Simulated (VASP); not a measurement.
# Ti2BN (P4/mmm) in VASP: relaxation of cell and atoms with PBE

Aim: the relaxation of cell and atoms of Ti2BN with PBE.

Program: VASP 6.6.1. These are calculated values, not measurements. Logs are shortened: lines on timing, memory, paths and dates and some standing lists are left out, and cuts for length are marked.

### Step 1. Starting point

It takes space group P4/mmm (No. 123, tetragonal). The conventional cell has a = 2.790 Å, b = 2.790 Å, c = 6.076 Å, α = 90.00°, β = 90.00°, γ = 90.00°. Ti (site symmetry 4mm) is surrounded by 4 N at 2.37 Å and 4 B at 2.62 Å and 1 Ti at 2.63 Å. B (site symmetry 4/mmm) has 8 Ti at 2.62 Å and 4 B at 2.79 Å as nearest neighbours. Around N (site symmetry 4/mmm) lie 8 Ti at 2.37 Å.

The cell was built by a generator and needn't be a form met in nature.

### Step 2. Relaxation of cell and atoms, PBE

Input file INCAR:

```
SYSTEM = Ti2BN
PREC = Normal
ENCUT = 520
EDIFF = 1E-4
ISMEAR = 0
SIGMA = 0.15
LREAL = .FALSE.
LASPH = .TRUE.
NELM = 60
ALGO = Fast
ISIF = 3
LWAVE = .FALSE.
LCHARG = .FALSE.
GGA = PE
IBRION = 2
NSW = 24
EDIFFG = -0.08
```

Input file KPOINTS:

```
Automatic mesh
0
G
  6 6 3
  0 0 0
```

Input file POSCAR:

```
Ti2BN
1.0
    2.7900579300      0.0000000000      0.0000000000
    0.0000000000      2.7900579300      0.0000000000
    0.0000000000      0.0000000000      6.0762864400
Ti B N
2 1 1
Direct
    0.5000000000      0.5000000000      0.2162800000
    0.5000000000      0.5000000000      0.7837200000
    0.0000000000      0.0000000000      0.5000000000
    0.0000000000      0.0000000000      0.0000000000
```

Potentials or basis: VASP PAW PBE potentials, release 64 (Ti_sv, B, N).

The run is started by

```sh
> cat potpaw_PBE.64/Ti_sv/POTCAR potpaw_PBE.64/B/POTCAR potpaw_PBE.64/N/POTCAR > POTCAR
> mpirun -np 1 vasp_std > vasp.out
```

OUTCAR:

```text
SYSTEM = Ti2BN
   PREC = Normal
   ENCUT = 520
   EDIFF = 1E-4
   ISMEAR = 0
   LREAL = .FALSE.
   LASPH = .TRUE.
   NELM = 60
   ISIF = 3
   GGA = PE
   IBRION = 2
   NSW = 24
   EDIFFG = -0.08

 ion  position               nearest neighbor table
   1  0.500  0.500  0.216-   2 2.63
   2  0.500  0.500  0.784-   1 2.63
   3  0.000  0.000  0.500-
   4  0.000  0.000  0.000-

  LATTYP: Found a simple tetragonal cell.
 ALAT       =     2.7900579300
 C/A-ratio  =     2.1778352251

  Lattice vectors:

 A1 = (   2.7900579300,   0.0000000000,   0.0000000000)
 A2 = (   0.0000000000,   2.7900579300,   0.0000000000)
 A3 = (   0.0000000000,   0.0000000000,   6.0762864400)

Analysis of symmetry for initial positions (statically):
=====================================================================
 Subroutine PRICEL returns:
 Original cell was already a primitive cell.

 Routine SETGRP: Setting up the symmetry group for a
 simple tetragonal supercell.

 Subroutine GETGRP returns: Found 16 space group operations
 (whereof 16 operations were pure point group operations)
 out of a pool of 16 trial point group operations.

The static configuration has the point symmetry D_4h.

Analysis of symmetry for dynamics (positions and initial velocities):
=====================================================================
 Subroutine PRICEL returns:
 Original cell was already a primitive cell.

 Routine SETGRP: Setting up the symmetry group for a
 simple tetragonal supercell.

 Subroutine GETGRP returns: Found 16 space group operations
 (whereof 16 operations were pure point group operations)
 out of a pool of 16 trial point group operations.

The dynamic configuration has the point symmetry D_4h.

 Subroutine INISYM returns: Found 16 space group operations
 (whereof 16 operations are pure point group operations),
 and found     1 'primitive' translations

----------------------------------------------------------------------------------------

                                     Primitive cell

  volume of cell :      47.3004

  direct lattice vectors                    reciprocal lattice vectors
     2.790057930  0.000000000  0.000000000     0.358415497  0.000000000  0.000000000
     0.000000000  2.790057930  0.000000000     0.000000000  0.358415497  0.000000000
     0.000000000  0.000000000  6.076286440     0.000000000  0.000000000  0.164574203

  length of vectors
     2.790057930  2.790057930  6.076286440     0.358415497  0.358415497  0.164574203

  position of ions in fractional coordinates (direct lattice)
     0.500000000  0.500000000  0.216280000
     0.500000000  0.500000000  0.783720000
     0.000000000  0.000000000  0.500000000
     0.000000000  0.000000000  0.000000000

  ion indices of the primitive-cell ions
   primitive index   ion index
                 1           1
                 2           2
                 3           3
                 4           4

----------------------------------------------------------------------------------------

 KPOINTS: Automatic mesh

Automatic generation of k-mesh.
 Grid dimensions read from file:
 generate k-points for:    6    6    3

 Generating k-lattice:

  Cartesian coordinates                     Fractional coordinates (reciprocal lattice)
     0.059735916  0.000000000  0.000000000     0.166666667  0.000000000  0.000000000
     0.000000000  0.059735916  0.000000000     0.000000000  0.166666667  0.000000000
     0.000000000  0.000000000  0.054858068     0.000000000  0.000000000  0.333333333

  Length of vectors
     0.059735916  0.059735916  0.054858068

  Shift w.r.t. Gamma in fractional coordinates (k-lattice)
     0.000000000  0.000000000  0.000000000

 Subroutine IBZKPT returns following result:
 ===========================================

 Found     20 irreducible k-points:

 Following reciprocal coordinates:
            Coordinates               Weight
  0.000000  0.000000  0.000000      1.000000
  0.166667  0.000000  0.000000      4.000000
  0.333333  0.000000  0.000000      4.000000
  0.500000  0.000000  0.000000      2.000000
  0.166667  0.166667  0.000000      4.000000
  0.333333  0.166667  0.000000      8.000000
[... 12 lines left out ...]
  0.500000  0.333333  0.333333      8.000000
  0.500000  0.500000  0.333333      2.000000
   k-points           NKPTS =     20   k-points in BZ     NKDIM =     20   number of bands    NBANDS=     20
   number of dos      NEDOS =    301   number of ions     NIONS =      4
   total plane-waves  NPLWV =   9216
   dimension x,y,z NGX =    16 NGY =   16 NGZ =   36
   dimension x,y,z NGXF=    32 NGYF=   32 NGZF=   72
   ions per type =               2   1   1
   NGX,Y,Z   is equivalent  to a cutoff of   9.53,  9.53,  9.85 a.u.
   NGXF,Y,Z  is equivalent  to a cutoff of  19.07, 19.07, 19.70 a.u.
 SYSTEM =  Ti2BN
   PREC   = normal    normal or accurate (medium, high low for compatibility)
   ISTART =      0    job   : 0-new  1-cont  2-samecut
   ICHARG =      2    charge: 1-file 2-atom 10-const
   ISPIN  =      1    spin polarized calculation?
   LNONCOLLINEAR =      F non collinear calculations
   LSORBIT =      F    spin-orbit coupling
   LASPH  =      T    aspherical Exc in radial PAW
   ENCUT  =  520.0 eV  38.22 Ry    6.18 a.u.   5.19  5.19 11.30*2*pi/ulx,y,z
   NELM   =     60;   NELMIN=  2; NELMDL= -5     # of ELM steps
   EDIFF  = 0.1E-03   stopping-criterion for ELM
   LREAL  =      F    real-space projection
   EDIFFG = -.8E-01   stopping-criterion for IOM
   NSW    =     24    number of steps for IOM
   IBRION =      2    ionic relax: 0-MD 1-quasi-New 2-CG
   NFREE  =      1    steps in history (QN), initial steepest desc. (CG)
   ISIF   =      3    stress and relaxation
   ISYM   =      2    0-nonsym 1-usesym 2-fastsym
   POTIM  = 0.5000    time-step for ionic-motion
   TEBEG  =    0.0;   TEEND  =   0.0 temperature during run
   PSTRESS=    0.0 pullay stress
   NELECT =      32.0000    total number of electrons
   NUPDOWN=      -1.0000    fix difference up-down
   EMIN   =  10.00;   EMAX   =-10.00  energy-range for DOS
   EFERMI =   0.00;   METHOD = LEGACY
   ISMEAR =     0;   SIGMA  =   0.15  broadening in eV -4-tet -1-fermi 0-gaus
   EFERMI_NEDOS =   21; number of points for ismear=-14 and -15
   IALGO  =     68    algorithm
   IMIX   =      4    mixing-type and parameters
     AMIX     =   0.40;   BMIX     =  1.00
     AMIX_MAG =   1.60;   BMIX_MAG =  1.00
  volume/ion in A,a.u.               =      11.83        79.80
  Fermi-wavevector in a.u.,A,eV,Ry     =   1.437154  2.715827 28.101625  2.065411
  Thomas-Fermi vector in A             =   2.556263
   LORBIT       =      0    0 simple, 1 ext, 2 COOP (PROOUT), +10 PAW based schemes
   GGA     = PE    functional components
   LHFCALC =     F    Hartree Fock is set to
   AEXX    =    0.0000 exact exchange contribution
   IVDW    =     0    specifies the selected vdW correction
   LEPSILON=     F    determine dielectric tensor
   LRPA    =     F    only Hartree local field effects (RPA)
 conjugate gradient relaxation of ions
 non-spin polarized calculation
 RMM-DIIS sequential band-by-band and
 Gauss-broadening in eV      SIGMA  =   0.15
  energy-cutoff  :      520.00
  volume of cell :       47.30
 maximum number of plane-waves:      1303
   NGX = 11   NGY = 11   NGZ = 23

--------------------------------------- Ionic step        1  -------------------------------------------

 number of electron      31.9999948 magnetization

 Free energy of the ion-electron system (eV)
  ---------------------------------------------------
  ext. energy  EPLUGINS =         0.00000000
  ---------------------------------------------------
  free energy    TOTEN  =       -31.74516729 eV

  energy without entropy =      -31.69654613  energy(sigma->0) =      -31.72085671

------------------------ aborting loop because EDIFF is reached ----------------------------------------

  FORCE on cell =-STRESS in cart. coord.  units (eV):
  Direction    XX          YY          ZZ          XY          YZ          ZX
  --------------------------------------------------------------------------------------
  -------------------------------------------------------------------------------------
  Total       -8.4723866     -8.4723866     -4.6048727      0.0000000      0.0000000     -0.0000000
  in kB     -286.9800247   -286.9800247   -155.9780672      0.0000000      0.0000000     -0.0000000
  external PRESSURE =    -243.3127056 kB  Pullay stress =       0.0000000 kB
[... 23 lines left out ...]
  energy  without entropy=      -31.6965461329  energy(sigma->0) =      -31.72085671

--------------------------------------- Ionic step        2  -------------------------------------------

 number of electron      32.0000024 magnetization

 E-fermi :  11.3330     XC(G=0): -13.3321

 val. band max:       11.3287560762   @ k =   0.3333   0.1667   0.3333
 cond. band min:      11.3479482008   @ k =   0.3333   0.3333   0.3333
 fundamental gap:      0.0191921246
 Fermi energy:        11.3329599714

 k-point     1 :       0.0000    0.0000    0.0000
  band No.  band energies     occupation
      1     -45.3334      2.00000
      2     -45.2211      2.00000
      3     -22.0977      2.00000
      4     -21.2797      2.00000
      5     -20.8647      2.00000
      6     -20.8647      2.00000
[... 12 lines left out ...]
     19      14.5900      0.00000
[... 623 lines left out ...]
  energy  without entropy=      -32.4159646811  energy(sigma->0) =      -32.43496558

--------------------------------------- Ionic step        7  -------------------------------------------

 number of electron      31.9999943 magnetization

 Free energy of the ion-electron system (eV)
  ---------------------------------------------------
  ext. energy  EPLUGINS =         0.00000000
  ---------------------------------------------------
  free energy    TOTEN  =       -32.45525133 eV

  energy without entropy =      -32.41784983  energy(sigma->0) =      -32.43655058

 E-fermi :   9.9925     XC(G=0): -12.7785

 val. band max:        9.9248971248   @ k =   0.1667   0.1667   0.3333
 cond. band min:      10.0021456627   @ k =   0.3333   0.1667   0.3333
 fundamental gap:      0.0772485379
 Fermi energy:         9.9925203198

 k-point     1 :       0.0000    0.0000    0.0000
  band No.  band energies     occupation
      1     -46.8211      2.00000
      2     -46.7452      2.00000
      3     -23.4398      2.00000
      4     -22.8521      2.00000
      5     -22.5583      2.00000
      6     -22.5583      2.00000
[... 12 lines left out ...]
     19      12.7575      0.00000
[... 467 lines left out ...]
  FREE ENERGIE OF THE ION-ELECTRON SYSTEM (eV)
  ---------------------------------------------------
  free  energy   TOTEN  =       -32.4552513350 eV

  energy  without entropy=      -32.4178498316  energy(sigma->0) =      -32.43655058

 reached required accuracy - stopping structural energy minimisation
```

Wall time 29 s (1 thread of Intel Xeon 6975P-C (Granite Rapids), shared host); peak memory 0.14 GiB.

Results:

```
Free energy                            : -32.4553 eV
Relaxed volume                         : 10.01 Å³/atom
Relaxed cell                           : a = 2.609 Å, b = 2.609 Å, c = 5.880 Å, α = 90.00°, β = 90.00°, γ = 90.00°
Space group after relaxing (to 0.05 Å) : P4/mmm (No. 123)
Energy gained by relaxing              : 177.5 meV/atom
Ionic steps                            : 7
Pressure after relaxing                : -0.1 GPa
Largest force after relaxing           : 0.031 eV/Å
Band gap on the k mesh                 : none (metal or under the smearing width)
```

Forces on the atoms (eV/Å):
```
Ti   0.000  0.000 -0.031
Ti   0.000  0.000  0.031
B    0.000  0.000  0.000
N    0.000  0.000  0.000
```

Step by step:
| step | energy change (eV) | largest force (eV/Å) | pressure (GPa) | volume (Å³) |
| --- | --- | --- | --- | --- |
| 1 | 0.0000 | 0.6754 | -24.33 | 47.30 |
| 2 | -0.3583 | 0.5098 | 28.65 | 36.01 |
| 3 | -0.6926 | 0.6201 | 1.17 | 40.10 |
| 4 | -0.7055 | 0.1642 | -0.76 | 40.24 |
| 5 | -0.7088 | 0.0711 | -0.63 | 40.20 |
| 6 | -0.7088 | 0.0774 | -0.53 | 40.19 |
| 7 | -0.7101 | 0.0308 | -0.11 | 40.04 |

Final structure:
```
Ti B N
1.0
     2.60938    0.00000    0.00000
     0.00000    2.60938    0.00000
     0.00000    0.00000    5.88037
Ti B N
2 1 1
Direct
  0.50000 0.50000 0.22374
  0.50000 0.50000 0.77626
  0.00000 0.00000 0.50000
  0.00000 0.00000 0.00000
```

Caveat: the k mesh is coarse (spacing up to 0.38 Å⁻¹), so the values aren't converged; the volume moved by over 15 % at a fixed basis, so the end points are rough; the relaxation stopped at a loose force limit of 0.08 eV/Å, so its end isn't a converged minimum.
